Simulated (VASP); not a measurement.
# Lattice of Mn3Pd across functionals and dispersion corrections

Wanted: equilibrium cells of Mn3Pd at many levels, with their cost. The levels: PBE, LDA, PBEsol, r2SCAN, PBE + D3(BJ), PBE + TS, optB86b-vdW and TPSS + D3(BJ). The cell is invented: it takes the structure of COD entry 5910109, Cu3Pd (space group 221 there), with some of its atoms replaced by other elements, volume scaled by an estimate. It may not be a known or stable phase. LASPH is on for some levels and off for others; the table marks which.

Main program and level: VASP 6.6.1; PBE, spin-polarised from a ferromagnetic start; plane waves and PAW (Pd, Mn_pv), in the first sound run; inputs show where later runs differ.

**1. Starting point**

Before any relaxation, the start is as follows. It takes space group Pm-3m (No. 221, cubic). Conventional cell: a = 3.842 Å, b = 3.842 Å, c = 3.842 Å, α = 90.00°, β = 90.00°, γ = 90.00°. Pd has 12 Mn at 2.72 Å nearest. Nearest to Mn lie 4 Pd at 2.72 Å and 8 Mn at 2.72 Å. It derives from Cu3Pd. it takes the structure of COD entry 5910109, Cu3Pd (space group 221 there), with some of its atoms replaced by other elements, volume scaled by an estimate. Farther neighbours are not listed.

**2. Relaxation with PBE**

Properties are meant for the cell that this level of theory prefers, so cell and atoms are relaxed first (ISIF = 3) until forces and stress are small; EDIFFG sets the threshold. PBE, the usual starting point, adds the gradient of the density.

INCAR reads:

```
SYSTEM = Mn3Pd
PREC = Accurate
ENCUT = 520
EDIFF = 1E-06
NELM = 100
ISMEAR = -1
SIGMA = 0.05
LREAL = .FALSE.
ALGO = Normal
GGA = PE
ISPIN = 2
MAGMOM = 0 4 4 4
LMAXMIX = 4
LORBIT = 11
LWAVE = .FALSE.
LCHARG = .FALSE.
KPAR = 2
IBRION = 2
NSW = 60
ISIF = 3
EDIFFG = -0.01
```

POSCAR reads:

```
Mn3Pd
1.0
    3.8415090000      0.0000000000      0.0000000000
    0.0000000000      3.8415090000      0.0000000000
    0.0000000000      0.0000000000      3.8415090000
Pd Mn
1 3
Direct
    0.0000000000      0.0000000000      0.0000000000
    0.0000000000      0.5000000000      0.5000000000
    0.5000000000      0.0000000000      0.5000000000
    0.5000000000      0.5000000000      0.0000000000
```

KPOINTS reads:

```
Automatic mesh
0
Gamma
5 5 5
0 0 0
```

Potentials, in the order of the species: Pd and Mn_pv (PBE family, release 64).

On the command line:

```console
> mpirun -np 2 vasp_std
```

Numbers of over 12 decimals in the logs are rounded to 6 here.

The program printed:

```text
[banner, memory and clock lines left out]
running    2 mpi-ranks, on    1 nodes
 distrk:  each k-point on    1 cores,    2 groups
 distr:  one band on    1 cores,    1 groups

 POSCAR found type information on POSCAR PdMn
 POSCAR found :  2 types and       4 ions
 LDA part: xc-table for (Slater+PW92), standard interpolation
 POSCAR, INCAR and KPOINTS ok, starting setup
 FFT: planning ... GRIDC
 FFT: planning ... GRID_SOFT
 FFT: planning ... GRID
 WAVECAR not read
 entering main loop
       N       E                     dE             d eps       ncg     rms          rms(c)
DAV:   1     0.566444478195E+03    0.56644E+03   -0.27303E+04  1432   0.176E+03
DAV:   2     0.126996667346E+01   -0.56517E+03   -0.53810E+03  1406   0.501E+02
DAV:   3    -0.331946269846E+02   -0.34465E+02   -0.32946E+02  1439   0.135E+02
DAV:   4    -0.339199039980E+02   -0.72528E+00   -0.72312E+00  1499   0.199E+01
DAV:   5    -0.339330629081E+02   -0.13159E-01   -0.13158E-01  1474   0.278E+00    0.220E+01
DAV:   6    -0.332360318664E+02    0.69703E+00   -0.31910E+01  1456   0.515E+01    0.203E+01
DAV:   7    -0.317509468510E+02    0.14851E+01   -0.30874E+01  1538   0.401E+01    0.868E+00
DAV:   8    -0.311660421826E+02    0.58490E+00   -0.11630E+00  1495   0.106E+01    0.405E+00
DAV:   9    -0.311724382111E+02   -0.63960E-02   -0.37720E-01  1474   0.455E+00    0.299E+00
DAV:  10    -0.311976310130E+02   -0.25193E-01   -0.72838E-02  1482   0.218E+00    0.198E+00
DAV:  11    -0.312003777238E+02   -0.27467E-02   -0.41967E-02  1491   0.179E+00    0.623E-01
DAV:  12    -0.312021252324E+02   -0.17475E-02   -0.47210E-03  1453   0.562E-01    0.271E-01
DAV:  13    -0.312024619584E+02   -0.33673E-03   -0.14839E-03  1497   0.289E-01    0.960E-02
DAV:  14    -0.312024837422E+02   -0.21784E-04   -0.19011E-04  1454   0.104E-01    0.360E-02
DAV:  15    -0.312024805724E+02    0.31698E-05   -0.28014E-05  1451   0.392E-02    0.139E-02
DAV:  16    -0.312024808084E+02   -0.23606E-06   -0.70381E-06  1309   0.187E-02
   1 F= -.31202481E+02 E0= -.31171308E+02  d E =-.312025E+02  mag=    10.7761
 curvature:   0.00 expect dE= 0.000E+00 dE for cont linesearch  0.000E+00
 trial: gam= 0.00000 g(F)=  0.000E+00 g(S)=  0.595E-01 ort = 0.000E+00 (trialstep = 0.100E+01)
 search vector abs. value=  0.595E-01
 bond charge predicted
       N       E                     dE             d eps       ncg     rms          rms(c)
DAV:   1    -0.336353403826E+02   -0.24329E+01   -0.31360E+01  1403   0.571E+01    0.149E+01
DAV:   2    -0.315100795914E+02    0.21253E+01   -0.12474E+01  1424   0.349E+01    0.135E+01
DAV:   3    -0.313284798996E+02    0.18160E+00   -0.14732E+00  1537   0.138E+01    0.370E+00
DAV:   4    -0.312742294777E+02    0.54250E-01   -0.17047E-01  1540   0.488E+00    0.141E+00
DAV:   5    -0.312681722983E+02    0.60572E-02   -0.23789E-02  1439   0.169E+00    0.810E-01
DAV:   6    -0.312642953767E+02    0.38769E-02   -0.81760E-03  1542   0.571E-01    0.255E-01
DAV:   7    -0.312645936563E+02   -0.29828E-03   -0.30136E-04  1454   0.150E-01    0.124E-01
DAV:   8    -0.312646788908E+02   -0.85234E-04   -0.92272E-05  1417   0.654E-02    0.367E-02
DAV:   9    -0.312646892363E+02   -0.10346E-04   -0.12211E-05  1314   0.247E-02    0.189E-02
DAV:  10    -0.312646928666E+02   -0.36303E-05   -0.20412E-06   983   0.126E-02    0.490E-03
DAV:  11    -0.312646932926E+02   -0.42604E-06   -0.45725E-07   739   0.524E-03
   2 F= -.31264693E+02 E0= -.31237456E+02  d E =-.622125E-01  mag=    11.7696
[...]
3 F= -.31210746E+02 E0= -.31185706E+02  d E =-.826504E-02  mag=    11.9078
 curvature:  -1.29 expect dE=-0.241E+00 dE for cont linesearch -0.241E+00
 ZBRENT: interpolating
 opt :   1.4045  next Energy=   -31.272056 (dE=-0.696E-01)
 bond charge predicted
       N       E                     dE             d eps       ncg     rms          rms(c)
DAV:   1    -0.344466499640E+02   -0.32359E+01   -0.40248E+01  1424   0.611E+01    0.188E+01
DAV:   2    -0.317090659972E+02    0.27376E+01   -0.22846E+01  1423   0.426E+01    0.165E+01
DAV:   3    -0.314583077429E+02    0.25076E+00   -0.60435E+00  1562   0.259E+01    0.651E+00
DAV:   4    -0.312633069585E+02    0.19500E+00   -0.56520E-01  1519   0.812E+00    0.250E+00
DAV:   5    -0.312764303811E+02   -0.13123E-01   -0.20009E-01  1412   0.306E+00    0.111E+00
DAV:   6    -0.312720639777E+02    0.43664E-02   -0.93798E-03  1509   0.688E-01    0.729E-01
DAV:   7    -0.312719941556E+02    0.69822E-04   -0.28454E-03  1492   0.358E-01    0.246E-01
DAV:   8    -0.312720531686E+02   -0.59013E-04   -0.73219E-04  1493   0.192E-01    0.114E-01
DAV:   9    -0.312720679771E+02   -0.14809E-04   -0.27987E-04  1424   0.130E-01    0.421E-02
DAV:  10    -0.312720581766E+02    0.98005E-05   -0.29670E-05  1465   0.548E-02    0.220E-02
DAV:  11    -0.312720589427E+02   -0.76616E-06   -0.89081E-06  1346   0.213E-02
   4 F= -.31272059E+02 E0= -.31246467E+02  d E =-.695781E-01  mag=    11.8463
 curvature:  -0.04 expect dE=-0.115E-05 dE for cont linesearch -0.115E-05
 trial: gam= 0.00000 g(F)=  0.403E-60 g(S)=  0.293E-04 ort =-0.132E-02 (trialstep = 0.108E+01)
 search vector abs. value=  0.293E-04
 reached required accuracy - stopping structural energy minimisation
```

Elapsed: 90 s, on 2 MPI ranks of AMD EPYC 7R43, shared host; peak memory 0.33 GiB; 3 min of CPU time.

The logs omit lines about the potential files and the build; timing stands in the text.

From OUTCAR (step 2):

```text
ion  position               nearest neighbor table
   1  0.000  0.000  0.000-   2 2.72   3 2.72   4 2.72   2 2.72   3 2.72   2 2.72   4 2.72   2 2.72
                             3 2.72   4 2.72   3 2.72   4 2.72
   2  0.000  0.500  0.500-   1 2.72   3 2.72   4 2.72   1 2.72   4 2.72   1 2.72   3 2.72   1 2.72
                             3 2.72   4 2.72   4 2.72   3 2.72
   3  0.500  0.000  0.500-   1 2.72   2 2.72   4 2.72   1 2.72   4 2.72   2 2.72   4 2.72   4 2.72
                             1 2.72   2 2.72   1 2.72   2 2.72
   4  0.500  0.500  0.000-   1 2.72   2 2.72   3 2.72   2 2.72   3 2.72   1 2.72   3 2.72   3 2.72
                             1 2.72   2 2.72   2 2.72   1 2.72

  LATTYP: Found a simple cubic cell.
 ALAT       =     3.8415090000

 Subroutine GETGRP returns: Found 48 space group operations
 (whereof 48 operations were pure point group operations)

The static configuration has the point symmetry O_h .

 Found     10 irreducible k-points:

   k-points           NKPTS =     10   k-points in BZ     NKDIM =     10   number of bands    NBANDS=     35

   dimension x,y,z NGX =    30 NGY =   30 NGZ =   30
   dimension x,y,z NGXF=    60 NGYF=   60 NGZF=   60

   ENCUT  =  520.0 eV  38.22 Ry    6.18 a.u.   7.14  7.14  7.14*2*pi/ulx,y,z

   NELECT =      49.0000    total number of electrons

 k-points in reciprocal lattice and weights: Automatic mesh
   0.00000000  0.00000000  0.00000000       0.008
   0.20000000  0.00000000  0.00000000       0.048
   0.40000000  0.00000000  0.00000000       0.048
   0.20000000  0.20000000  0.00000000       0.096
   0.40000000  0.20000000  0.00000000       0.192
   0.40000000  0.40000000  0.00000000       0.096
   0.20000000  0.20000000  0.20000000       0.064
   0.40000000  0.20000000  0.20000000       0.192
   0.40000000  0.40000000  0.20000000       0.192
   0.40000000  0.40000000  0.40000000       0.064

 average (electrostatic) potential at core
       1 -72.9665       2 -66.4374       3 -66.4374       4 -66.4374

 E-fermi :   7.8482

 spin component 1
 k-point     1 :       0.0000    0.0000    0.0000
  band No.  band energies     occupation
    ...
     26       7.4206      0.99981
     27       7.4206      0.99981
     28       7.4605      0.99957
     29       7.4605      0.99957
     30       7.4605      0.99957
     31       9.5925      0.00000
     32       9.5925      0.00000
     33       9.5925      0.00000
     34      15.6407      0.00000
     35      15.8968      0.00000

 k-point     2 :       0.2000    0.0000    0.0000
  band No.  band energies     occupation
    ...
     26       7.0982      1.00000
     27       7.1704      1.00000
     28       7.1704      1.00000
     29       7.4210      0.99981
     30       7.4609      0.99957
     31       7.9587      0.09887
     32      10.8831      0.00000
     33      10.8831      0.00000
     34      15.7950      0.00000
     35      15.9288      0.00000

 k-point     3 :       0.4000    0.0000    0.0000
  band No.  band energies     occupation
    ...
     27       6.5829      1.00000
     28       6.6277      1.00000
     29       6.9232      1.00000
     30       7.4216      0.99980
     31       7.4617      0.99956
     32      13.1154      0.00000
     33      13.1154      0.00000
     34      15.6092      0.00000
     35      15.6092      0.00000

 k-point     4 :       0.2000    0.2000    0.0000
  band No.  band energies     occupation
    ...
     26       6.9139      1.00000
     27       6.9491      1.00000
     28       7.1620      1.00000
     29       7.1731      1.00000
     30       7.2599      0.99999
     31       9.1836      0.00000
     32       9.2839      0.00000
     33      11.8198      0.00000
     34      15.2644      0.00000
     35      15.9644      0.00000

 k-point     5 :       0.4000    0.2000    0.0000
  band No.  band energies     occupation
    ...
     27       6.5749      1.00000
     28       6.8817      1.00000
     29       7.1624      1.00000
     30       7.1732      1.00000
     31       7.5466      0.99761
     32      10.9556      0.00000
     33      12.8732      0.00000
     34      13.8156      0.00000
     35      16.2282      0.00000

 k-point     6 :       0.4000    0.4000    0.0000
  band No.  band energies     occupation
    ...
     26       6.2961      1.00000
     27       6.5130      1.00000
     28       6.6711      1.00000
     29       6.7802      1.00000
     30       7.5726      0.99597
     31       8.6735      0.00000
     32       8.8769      0.00000
     33      10.4188      0.00000
     34      15.5013      0.00000
     35      17.0066      0.00000

  Total       -0.0284633     -0.0284633     -0.0284633     -0.0000000      0.0000000     -0.0000000
  in kB       -0.7542163     -0.7542163     -0.7542163     -0.0000000      0.0000000     -0.0000000
  external PRESSURE =      -0.7542163 kB  Pullay stress =       0.0000000 kB

  energy-cutoff  :      520.00
  volume of cell :       60.46
      direct lattice vectors                 reciprocal lattice vectors
     3.924943861  0.000000000  0.000000000     0.254780714 -0.000000000  0.000000000
     0.000000000  3.924943861  0.000000000    -0.000000000  0.254780714 -0.000000000
    -0.000000000  0.000000000  3.924943861    -0.000000000 -0.000000000  0.254780714

 POSITION                                       TOTAL-FORCE (eV/Angst)
 -----------------------------------------------------------------------------------
      0.00000      0.00000      0.00000         0.000000      0.000000      0.000000
     -0.00000      1.96247      1.96247         0.000000      0.000000      0.000000
      1.96247      0.00000      1.96247        -0.000000      0.000000      0.000000
      1.96247      1.96247      0.00000         0.000000      0.000000      0.000000
 -----------------------------------------------------------------------------------
    total drift:                                0.000000      0.000000     -0.000000

  FREE ENERGIE OF THE ION-ELECTRON SYSTEM (eV)
  ---------------------------------------------------
  free  energy   TOTEN  =       -31.2720589427 eV

  energy  without entropy=      -31.2208759143  energy(sigma->0) =      -31.24646743

 reached required accuracy - stopping structural energy minimisation

 total charge
# of ion       s       p       d       tot
------------------------------------------
    1        0.557   0.515   8.451   9.523
    2        0.319   6.221   4.970  11.509
    3        0.319   6.221   4.970  11.509
    4        0.319   6.221   4.970  11.509
--------------------------------------------------
tot          1.514  19.177  23.360  44.051

 magnetization (x)
# of ion       s       p       d       tot
------------------------------------------
    1       -0.062  -0.035   0.411   0.315
    2        0.011   0.017   3.658   3.685
    3        0.011   0.017   3.658   3.685
    4        0.011   0.017   3.658   3.685
--------------------------------------------------
tot         -0.029   0.016  11.385  11.372

[... 6 further parts left out ...]
```

CONTCAR:

```
Mn3Pd
   1.00000000000000
     3.9249438607990368    0.0000000000000000    0.0000000000000000
     0.0000000000000000    3.9249438607990368    0.0000000000000000
    -0.0000000000000000    0.0000000000000000    3.9249438607990368
  Pd              Mn
     1     3
Direct
     0.0000000000000000    0.0000000000000000    0.0000000000000000
     0.0000000000000000    0.5000000000000000    0.5000000000000000
     0.5000000000000000    0.0000000000000000    0.5000000000000000
     0.5000000000000000    0.5000000000000000    0.0000000000000000
```

The magnetic state follows from one typed start and may not be the lowest. The k-mesh is coarse for a metal. LASPH is off, so gradient terms of the non-spherical density inside the spheres are left out; for open d or f shells this can shift gaps and moments. The run keeps the 48 symmetry operations of its start, so it cannot find a distortion of lower symmetry.

The steps of the relaxation:

| step | energy less that of the first step (eV) | largest force (eV/Å) | pressure (GPa) | volume (Å³) |
| --- | --- | --- | --- | --- |
| 1 | 0.0000 | 0.0000 | 3.62 | 56.69 |
| 2 | -0.0622 | 0.0000 | 2.12 | 59.36 |
| 3 | -0.0083 | 0.0000 | -5.72 | 63.74 |
| 4 | -0.0696 | 0.0000 | -0.08 | 60.46 |

| conventional cell, symmetrised | before | after | change |
| --- | --- | --- | --- |
| a (Å) | 3.842 | 3.925 | +2.2 % |
| b (Å) | 3.842 | 3.925 | +2.2 % |
| c (Å) | 3.842 | 3.925 | +2.2 % |
| volume (Å³/atom) | 14.17 | 15.12 | +6.7 % |

Final coordinates:

```xyz
4
Lattice="3.9249 0.0000 0.0000 0.0000 3.9249 0.0000 0.0000 0.0000 3.9249" Properties=species:S:1:pos:R:3 pbc="T T T"
Pd    0.0000    0.0000    0.0000
Mn    0.0000    1.9625    1.9625
Mn    1.9625    0.0000    1.9625
Mn    1.9625    1.9625    0.0000
```

Numbers from this step:

```yaml
electrons: 49
bands: 35
irreducible_k_points: 10
symmetry_operations: 48
free_energy_toten: -31.27 eV
energy_at_zero_smearing: -31.25 eV
fermi_energy: 7.848 eV
pressure: -0.07542 GPa
moment_of_the_cell_from_the_last_line_of_the_log: 11.85 μB
metallic: yes
scf_cycles_over_all_ionic_steps: 49
```

Spin moment in the PAW sphere by atom:

| atom | spin moment in the PAW sphere (μB) |
| --- | --- |
| Pd1 | 0.32 |
| Mn2 | 3.69 |
| Mn3 | 3.69 |
| Mn4 | 3.69 |

It ends with forces that vanish by symmetry and a pressure of -0.08 GPa. The conventional cell has a = 3.925 Å. The largest moment is 3.69 μB.

[end of part 1 of 4]

[Lines on the potential files, build, host, timing and source positions are cut from VASP's logs without a mark.]

[Logs are printed without paths, hosts, clocks, repeated set-up lines and the standing remarks that a program may print on its own settings, such as how far it seeks lower states.]

[Hosts, paths, dates, database ids (printed as entryN), source tags and the programs' standing remarks are cut or masked in the printed files.]

[A measured line is paired with the nearest computed mode of its activity, which favours agreement.]

[In band tables of VASP the shares of atoms and orbitals are scaled to a sum of 1 inside the atoms' spheres.]
